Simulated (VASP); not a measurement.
# BaTiO3 (Pm-3m) in VASP: settings compared

The runs below take BaTiO3 through single point, with PBEsol, r2SCAN.

Everything below comes from runs of VASP 6.6.1. Logs are shortened: lines on timing, memory, paths and dates and some standing lists are left out, and cuts for length are marked.

## (1) The cell of the first run

Symmetry: Pm-3m, No. 221, cubic system. The conventional cell has a = 3.970 Å, b = 3.970 Å, c = 3.970 Å, α = 90.00°, β = 90.00°, γ = 90.00°. Ba (site symmetry m-3m) has 12 O at 2.81 Å and 8 Ti at 3.44 Å within 3.7 Å. Within 2.6 Å of Ti (site symmetry m-3m) lie 6 O at 1.99 Å. Within 2.6 Å of O (site symmetry 4/mmm) lie 2 Ti at 1.99 Å.

## (2) Single point, PBEsol

Contents of INCAR:

```
SYSTEM = BaTiO3
ALGO = Normal
EDIFF = 1E-6
ENCUT = 520
GGA = PS
ISIF = 2
ISMEAR = -1
ISYM = 0
LASPH = .TRUE.
LCHARG = .FALSE.
LREAL = Auto
LWAVE = .FALSE.
NBANDS = 186
NELM = 100
PREC = Accurate
SIGMA = 0.05
```

Contents of KPOINTS:

```
Automatic mesh
0
Gamma
  1 1 1
  0.25 0.25 0.25
```

Contents of POSCAR:

```
BaTiO3
1.0
    7.9404200000      0.0000000000      0.0000000000
    0.0000000000      7.9404200000      0.0000000000
    0.0000000000      0.0000000000      7.9404200000
Ba Ti O
8 8 24
Direct
    0.0000000000      0.0000000000      0.0000000000
    0.0000000000      0.0000000000      0.5000000000
    0.0000000000      0.5000000000      0.0000000000
    0.0000000000      0.5000000000      0.5000000000
    0.5000000000      0.0000000000      0.0000000000
    0.5000000000      0.0000000000      0.5000000000
    0.5000000000      0.5000000000      0.0000000000
    0.5000000000      0.5000000000      0.5000000000
    0.2500000000      0.2500000000      0.2500000000
    0.2500000000      0.2500000000      0.7500000000
    0.2500000000      0.7500000000      0.2500000000
    0.2500000000      0.7500000000      0.7500000000
    0.7500000000      0.2500000000      0.2500000000
    0.7500000000      0.2500000000      0.7500000000
    0.7500000000      0.7500000000      0.2500000000
    0.7500000000      0.7500000000      0.7500000000
    0.2500000000      0.2500000000      0.0000000000
    0.2500000000      0.2500000000      0.5000000000
    0.2500000000      0.7500000000      0.0000000000
    0.2500000000      0.7500000000      0.5000000000
    0.7500000000      0.2500000000      0.0000000000
    0.7500000000      0.2500000000      0.5000000000
    0.7500000000      0.7500000000      0.0000000000
    0.7500000000      0.7500000000      0.5000000000
    0.0000000000      0.2500000000      0.2500000000
    0.0000000000      0.2500000000      0.7500000000
    0.0000000000      0.7500000000      0.2500000000
    0.0000000000      0.7500000000      0.7500000000
    0.5000000000      0.2500000000      0.2500000000
    0.5000000000      0.2500000000      0.7500000000
    0.5000000000      0.7500000000      0.2500000000
    0.5000000000      0.7500000000      0.7500000000
    0.2500000000      0.0000000000      0.2500000000
    0.2500000000      0.0000000000      0.7500000000
    0.2500000000      0.5000000000      0.2500000000
    0.2500000000      0.5000000000      0.7500000000
    0.7500000000      0.0000000000      0.2500000000
    0.7500000000      0.0000000000      0.7500000000
    0.7500000000      0.5000000000      0.2500000000
    0.7500000000      0.5000000000      0.7500000000
```

Potentials or basis: VASP PAW PBE potentials, release 64 (Ba_sv, Ti_sv, O).

The run is started by

```console
$ cat potpaw_PBE.64/Ba_sv/POTCAR potpaw_PBE.64/Ti_sv/POTCAR potpaw_PBE.64/O/POTCAR > POTCAR
$ mpirun -np 1 vasp_std > vasp.out
```

OUTCAR:

```text
SYSTEM = BaTiO3
   EDIFF = 1E-6
   ENCUT = 520
   GGA = PS
   ISIF = 2
   ISMEAR = -1
   ISYM = 0
   LASPH = .TRUE.
   LREAL = Auto
   NELM = 100
   PREC = Accurate

 ion  position               nearest neighbor table
   1  0.000  0.000  0.000-  17 2.81  19 2.81  21 2.81  23 2.81  25 2.81  26 2.81  27 2.81  28 2.81
                            33 2.81  34 2.81  37 2.81  38 2.81  13 3.44  14 3.44  15 3.44  16 3.44
   2  0.000  0.000  0.500-  18 2.81  20 2.81  22 2.81  24 2.81  25 2.81  26 2.81  27 2.81  28 2.81
                            33 2.81  34 2.81  37 2.81  38 2.81  13 3.44  14 3.44  15 3.44  16 3.44
   3  0.000  0.500  0.000-  17 2.81  19 2.81  21 2.81  23 2.81  25 2.81  26 2.81  27 2.81  28 2.81
                            35 2.81  36 2.81  39 2.81  40 2.81  13 3.44  14 3.44  15 3.44  16 3.44
   4  0.000  0.500  0.500-  18 2.81  20 2.81  22 2.81  24 2.81  25 2.81  26 2.81  27 2.81  28 2.81
                            35 2.81  36 2.81  39 2.81  40 2.81  13 3.44  14 3.44  15 3.44  16 3.44
   5  0.500  0.000  0.000-  17 2.81  19 2.81  21 2.81  23 2.81  29 2.81  30 2.81  31 2.81  32 2.81
                            33 2.81  34 2.81  37 2.81  38 2.81  13 3.44  14 3.44  15 3.44  16 3.44
   6  0.500  0.000  0.500-  18 2.81  20 2.81  22 2.81  24 2.81  29 2.81  30 2.81  31 2.81  32 2.81
                            33 2.81  34 2.81  37 2.81  38 2.81  13 3.44  14 3.44  15 3.44  16 3.44
   7  0.500  0.500  0.000-  17 2.81  19 2.81  21 2.81  23 2.81  29 2.81  30 2.81  31 2.81  32 2.81
                            35 2.81  36 2.81  39 2.81  40 2.81  13 3.44  14 3.44  15 3.44  16 3.44
   8  0.500  0.500  0.500-  18 2.81  20 2.81  22 2.81  24 2.81  29 2.81  30 2.81  31 2.81  32 2.81
                            35 2.81  36 2.81  39 2.81  40 2.81  13 3.44  14 3.44  15 3.44  16 3.44
   9  0.250  0.250  0.250-  17 1.99  18 1.99  25 1.99  29 1.99  33 1.99  35 1.99   7 3.44   8 3.44
                             1 3.44   2 3.44   3 3.44   4 3.44   5 3.44   6 3.44
  10  0.250  0.250  0.750-  17 1.99  18 1.99  26 1.99  30 1.99  34 1.99  36 1.99   7 3.44   8 3.44
                             1 3.44   2 3.44   3 3.44   4 3.44   5 3.44   6 3.44
  11  0.250  0.750  0.250-  19 1.99  20 1.99  27 1.99  31 1.99  33 1.99  35 1.99   7 3.44   8 3.44
                             1 3.44   2 3.44   3 3.44   4 3.44   5 3.44   6 3.44
  12  0.250  0.750  0.750-  19 1.99  20 1.99  28 1.99  32 1.99  34 1.99  36 1.99   7 3.44   8 3.44
                             1 3.44   2 3.44   3 3.44   4 3.44   5 3.44   6 3.44
  13  0.750  0.250  0.250-  21 1.99  22 1.99  25 1.99  29 1.99  37 1.99  39 1.99   7 3.44   8 3.44
                             1 3.44   2 3.44   3 3.44   4 3.44   5 3.44   6 3.44
  14  0.750  0.250  0.750-  21 1.99  22 1.99  26 1.99  30 1.99  38 1.99  40 1.99   7 3.44   8 3.44
                             1 3.44   2 3.44   3 3.44   4 3.44   5 3.44   6 3.44
  15  0.750  0.750  0.250-  23 1.99  24 1.99  27 1.99  31 1.99  37 1.99  39 1.99   7 3.44   8 3.44
                             1 3.44   2 3.44   3 3.44   4 3.44   5 3.44   6 3.44
  16  0.750  0.750  0.750-  23 1.99  24 1.99  28 1.99  32 1.99  38 1.99  40 1.99   7 3.44   8 3.44
                             1 3.44   2 3.44   3 3.44   4 3.44   5 3.44   6 3.44
  17  0.250  0.250  0.000-   9 1.99  10 1.99   5 2.81   7 2.81   1 2.81   3 2.81
  18  0.250  0.250  0.500-   9 1.99  10 1.99   6 2.81   8 2.81   2 2.81   4 2.81
  19  0.250  0.750  0.000-  11 1.99  12 1.99   5 2.81   7 2.81   1 2.81   3 2.81
  20  0.250  0.750  0.500-  11 1.99  12 1.99   6 2.81   8 2.81   2 2.81   4 2.81
  21  0.750  0.250  0.000-  13 1.99  14 1.99   5 2.81   7 2.81   1 2.81   3 2.81
  22  0.750  0.250  0.500-  13 1.99  14 1.99   6 2.81   8 2.81   2 2.81   4 2.81
[... 16 lines left out ...]
  39  0.750  0.500  0.250-  13 1.99  15 1.99   7 2.81   8 2.81   3 2.81   4 2.81
  40  0.750  0.500  0.750-  14 1.99  16 1.99   7 2.81   8 2.81   3 2.81   4 2.81

IMPORTANT INFORMATION: All symmetrisations will be switched off!
NOSYMM: (Re-)initialisation of all symmetry stuff for point group C_1.

----------------------------------------------------------------------------------------

                                     Primitive cell

  volume of cell :     500.6456

  direct lattice vectors                    reciprocal lattice vectors
     7.940420000  0.000000000  0.000000000     0.125937923  0.000000000  0.000000000
     0.000000000  7.940420000  0.000000000     0.000000000  0.125937923  0.000000000
     0.000000000  0.000000000  7.940420000     0.000000000  0.000000000  0.125937923

  length of vectors
     7.940420000  7.940420000  7.940420000     0.125937923  0.125937923  0.125937923

  position of ions in fractional coordinates (direct lattice)
     0.000000000  0.000000000  0.000000000
     0.000000000  0.000000000  0.500000000
     0.000000000  0.500000000  0.000000000
     0.000000000  0.500000000  0.500000000
     0.500000000  0.000000000  0.000000000
     0.500000000  0.000000000  0.500000000
[... 32 lines left out ...]
     0.750000000  0.500000000  0.250000000
     0.750000000  0.500000000  0.750000000

  ion indices of the primitive-cell ions
   primitive index   ion index
                 1           1
                 2           2
                 3           3
                 4           4
                 5           5
                 6           6
[... 32 lines left out ...]
                39          39
                40          40

----------------------------------------------------------------------------------------

 KPOINTS: Automatic mesh

Automatic generation of k-mesh.
 Grid dimensions read from file:
 generate k-points for:    1    1    1

 Generating k-lattice:

  Cartesian coordinates                     Fractional coordinates (reciprocal lattice)
     0.125937923  0.000000000  0.000000000     1.000000000  0.000000000  0.000000000
     0.000000000  0.125937923  0.000000000     0.000000000  1.000000000  0.000000000
     0.000000000  0.000000000  0.125937923     0.000000000  0.000000000  1.000000000

  Length of vectors
     0.125937923  0.125937923  0.125937923

  Shift w.r.t. Gamma in fractional coordinates (k-lattice)
     0.250000000  0.250000000  0.250000000

 Subroutine IBZKPT returns following result:
 ===========================================

 Found      4 irreducible k-points:

 Following reciprocal coordinates:
            Coordinates               Weight
  0.250000  0.250000  0.250000      2.000000
 -0.250000  0.250000  0.250000      2.000000
 -0.250000 -0.250000  0.250000      2.000000
  0.250000 -0.250000  0.250000      2.000000
   k-points           NKPTS =      4   k-points in BZ     NKDIM =      4   number of bands    NBANDS=    186
   number of dos      NEDOS =    301   number of ions     NIONS =     40
   total plane-waves  NPLWV = 216000
   dimension x,y,z NGX =    60 NGY =   60 NGZ =   60
   dimension x,y,z NGXF=   120 NGYF=  120 NGZF=  120
   ions per type =               8   8  24
   NGX,Y,Z   is equivalent  to a cutoff of  12.56, 12.56, 12.56 a.u.
   NGXF,Y,Z  is equivalent  to a cutoff of  25.12, 25.12, 25.12 a.u.
 SYSTEM =  BaTiO3
   PREC   = accura    normal or accurate (medium, high low for compatibility)
   ISTART =      0    job   : 0-new  1-cont  2-samecut
   ICHARG =      2    charge: 1-file 2-atom 10-const
   ISPIN  =      1    spin polarized calculation?
   LNONCOLLINEAR =      F non collinear calculations
   LSORBIT =      F    spin-orbit coupling
   LASPH  =      T    aspherical Exc in radial PAW
   ENCUT  =  520.0 eV  38.22 Ry    6.18 a.u.  14.76 14.76 14.76*2*pi/ulx,y,z
   NELM   =    100;   NELMIN=  2; NELMDL= -5     # of ELM steps
   EDIFF  = 0.1E-05   stopping-criterion for ELM
   LREAL  =      T    real-space projection
   EDIFFG = 0.1E-04   stopping-criterion for IOM
   NSW    =      0    number of steps for IOM
   IBRION =     -1    ionic relax: 0-MD 1-quasi-New 2-CG
   NFREE  =      0    steps in history (QN), initial steepest desc. (CG)
   ISIF   =      2    stress and relaxation
   ISYM   =      0    0-nonsym 1-usesym 2-fastsym
   POTIM  = 0.5000    time-step for ionic-motion
   TEBEG  =    0.0;   TEEND  =   0.0 temperature during run
   PSTRESS=    0.0 pullay stress
   NELECT =     320.0000    total number of electrons
   NUPDOWN=      -1.0000    fix difference up-down
   EMIN   =  10.00;   EMAX   =-10.00  energy-range for DOS
   EFERMI =   0.00;   METHOD = LEGACY
   ISMEAR =    -1;   SIGMA  =   0.05  broadening in eV -4-tet -1-fermi 0-gaus
   EFERMI_NEDOS =   21; number of points for ismear=-14 and -15
   IALGO  =     38    algorithm
   IMIX   =      4    mixing-type and parameters
     AMIX     =   0.40;   BMIX     =  1.00
     AMIX_MAG =   1.60;   BMIX_MAG =  1.00
  volume/ion in A,a.u.               =      12.52        84.46
  Fermi-wavevector in a.u.,A,eV,Ry     =   1.410202  2.664896 27.057496  1.988670
  Thomas-Fermi vector in A             =   2.532180
   LORBIT       =      0    0 simple, 1 ext, 2 COOP (PROOUT), +10 PAW based schemes
   GGA     = PS    functional components
   LHFCALC =     F    Hartree Fock is set to
   AEXX    =    0.0000 exact exchange contribution
   IVDW    =     0    specifies the selected vdW correction
   LEPSILON=     F    determine dielectric tensor
   LRPA    =     F    only Hartree local field effects (RPA)
 non-spin polarized calculation
  energy-cutoff  :      520.00
  volume of cell :      500.65
 maximum number of plane-waves:     13475
   NGX = 29   NGY = 29   NGZ = 29

 number of electron     319.9999825 magnetization

 Free energy of the ion-electron system (eV)
  ---------------------------------------------------
  ext. energy  EPLUGINS =         0.00000000
  ---------------------------------------------------
  free energy    TOTEN  =      -335.95591927 eV

  energy without entropy =     -335.95591927  energy(sigma->0) =     -335.95591927

 E-fermi :   4.9094     XC(G=0): -11.6461

 val. band max:        3.6916971983   @ k =  -0.2500   0.2500   0.2500
 cond. band min:       6.1706930786   @ k =  -0.2500   0.2500   0.2500
 fundamental gap:      2.4789958803
 Fermi energy:         4.9094337338

 k-point     1 :       0.2500    0.2500    0.2500
  band No.  band energies     occupation
      1     -52.3680      2.00000
      2     -52.3672      2.00000
      3     -52.3671      2.00000
      4     -52.3671      2.00000
      5     -52.3663      2.00000
      6     -52.3663      2.00000
[... 164 lines left out ...]
    171       7.3115      0.00000
    172       7.3115      0.00000

 k-point     2 :      -0.2500    0.2500    0.2500
  band No.  band energies     occupation
      1     -52.3680      2.00000
      2     -52.3672      2.00000
      3     -52.3671      2.00000
      4     -52.3671      2.00000
      5     -52.3663      2.00000
      6     -52.3663      2.00000
[... 164 lines left out ...]
    171       7.3115      0.00000
    172       7.3115      0.00000

 k-point     3 :      -0.2500   -0.2500    0.2500
  band No.  band energies     occupation
      1     -52.3680      2.00000
      2     -52.3672      2.00000
      3     -52.3671      2.00000
      4     -52.3671      2.00000
      5     -52.3663      2.00000
      6     -52.3663      2.00000
[... 164 lines left out ...]
    171       7.3115      0.00000
    172       7.3115      0.00000

 k-point     4 :       0.2500   -0.2500    0.2500
  band No.  band energies     occupation
      1     -52.3680      2.00000
      2     -52.3672      2.00000
      3     -52.3671      2.00000
      4     -52.3671      2.00000
      5     -52.3663      2.00000
      6     -52.3663      2.00000
[... 164 lines left out ...]
    171       7.3115      0.00000
    172       7.3115      0.00000
 [bands above 172 left out]

------------------------ aborting loop because EDIFF is reached ----------------------------------------

  FORCE on cell =-STRESS in cart. coord.  units (eV):
  Direction    XX          YY          ZZ          XY          YZ          ZX
  --------------------------------------------------------------------------------------
  -------------------------------------------------------------------------------------
  Total        6.0944366      6.0942171      6.0940150     -0.0000224      0.0000038     -0.0000198
  in kB       19.5035524     19.5028498     19.5022032     -0.0000715      0.0000122     -0.0000632
  external PRESSURE =      19.5028685 kB  Pullay stress =       0.0000000 kB

 VOLUME and BASIS-vectors are now :
 -----------------------------------------------------------------------------
  energy-cutoff  :      520.00
  volume of cell :      500.65
      direct lattice vectors                 reciprocal lattice vectors
     7.940420000  0.000000000  0.000000000     0.125937923  0.000000000  0.000000000
     0.000000000  7.940420000  0.000000000     0.000000000  0.125937923  0.000000000
     0.000000000  0.000000000  7.940420000     0.000000000  0.000000000  0.125937923

 POSITION                                       TOTAL-FORCE (eV/Angst)
 -----------------------------------------------------------------------------------
      0.00000      0.00000      0.00000        -0.000024     -0.000009      0.000019
      0.00000      0.00000      3.97021        -0.000024     -0.000003     -0.000022
      0.00000      3.97021      0.00000        -0.000014      0.000013      0.000037
      0.00000      3.97021      3.97021        -0.000011     -0.000007     -0.000037
      3.97021      0.00000      0.00000         0.000025     -0.000017     -0.000004
      3.97021      0.00000      3.97021         0.000022     -0.000005     -0.000001
[... 32 lines left out ...]
      5.95531      3.97021      1.98510         0.000000      0.000015      0.000003
      5.95531      3.97021      5.95531         0.000004     -0.000011     -0.000002
 -----------------------------------------------------------------------------------
    total drift:                               -0.000046     -0.000080      0.000003

  FREE ENERGIE OF THE ION-ELECTRON SYSTEM (eV)
  ---------------------------------------------------
  free  energy   TOTEN  =      -335.9559192747 eV

  energy  without entropy=     -335.9559192745  energy(sigma->0) =     -335.95591927
```

Wall time 6.2 min (1 thread of Intel Xeon 6975P-C (Granite Rapids), shared host); peak memory 0.63 GiB.

Results:

```yaml
Free_energy: -335.9559 eV
Pressure: 2.0 GPa
Band_gap_on_the_k_mesh: 2.48 eV
```

Levels at points of the mesh, in eV from the valence-band top:
```csv
k point,band 158,band 159,band 160,band 161,band 162,band 163
"(0.25, 0.25, 0.25)",-0.07,-0.07,0.00,2.48,2.55,2.55
```

Caveat: the PAW data sets were made with another functional, which shifts forces and pressure a little; spin-orbit coupling is left out, which moves the levels of the heavy elements; a shifted mesh leaves out Γ, where band edges can lie. A k mesh can miss the band edges.

## (3) Single point, r2SCAN

POSCAR is that of step 2.

Contents of INCAR.step1:

```
SYSTEM = BaTiO3
PREC     = Accurate       ! precision mode
ENCUT    = 520            ! plane-wave cutoff, eV
ISMEAR   = -1             ! smearing method
SIGMA    = 0.05           ! smearing width, eV
LREAL    = Auto         
LASPH    = .True.         ! aspherical terms in the spheres
NELM     = 60             ! most SCF steps
ISYM     = 0            
NBANDS   = 186            ! bands
GGA      = PE             ! functional
ALGO     = Normal         ! electronic algorithm
EDIFF    = 1E-4           ! SCF threshold, eV
LWAVE    = .True.         ! write WAVECAR
LCHARG   = .False.        ! write CHGCAR
```

Contents of INCAR.step2:

```
SYSTEM = BaTiO3
PREC     = Accurate       ! precision mode
ENCUT    = 520            ! plane-wave cutoff, eV
EDIFF    = 1E-7           ! SCF threshold, eV
ISMEAR   = -1             ! smearing method
SIGMA    = 0.05           ! smearing width, eV
LREAL    = Auto         
LASPH    = .True.         ! aspherical terms in the spheres
NELM     = 60             ! most SCF steps
ALGO     = Normal         ! electronic algorithm
ISIF     = 2              ! what is computed and relaxed
LWAVE    = .False.        ! write WAVECAR
LCHARG   = .True.         ! write CHGCAR
METAGGA  = R2SCAN         ! meta-GGA
LMIXTAU  = .True.       
LELF     = .True.         ! ELF
LVHAR    = .True.       
ISYM     = 0            
NBANDS   = 186            ! bands
ISTART   = 1
```

KPOINTS is that of step 2.

Potentials or basis: VASP PAW PBE potentials, release 64 (Ba_sv, Ti_sv, O).

The run is started by

```console
$ cat potpaw_PBE.64/Ba_sv/POTCAR potpaw_PBE.64/Ti_sv/POTCAR potpaw_PBE.64/O/POTCAR > POTCAR
$ cp INCAR.step1 INCAR
$ mpirun -np 1 vasp_std > vasp.out
$ cp INCAR.step2 INCAR
$ mpirun -np 1 vasp_std > vasp.out
```

It took 18 min on 1 thread of Intel Xeon 6975P-C (Granite Rapids), shared host; peak memory 0.7 GiB.

Results (log left out):

```yaml
Free_energy: -593.7568 eV
Pressure: 5.5 GPa
Band_gap_on_the_k_mesh: 2.90 eV
```

Levels at points of the mesh, in eV from the valence-band top:
```
           k point  band 158  band 159  band 160  band 161  band 162  band 163
(0.25, 0.25, 0.25)     -0.07     -0.07      0.00      2.90      2.97      2.97
```

Caveat: the cell stands under pressure; the PAW data sets were made with another functional, which shifts forces and pressure a little; spin-orbit coupling is left out, which moves the levels of the heavy elements; a shifted mesh leaves out Γ, where band edges can lie. A k mesh can miss the band edges.
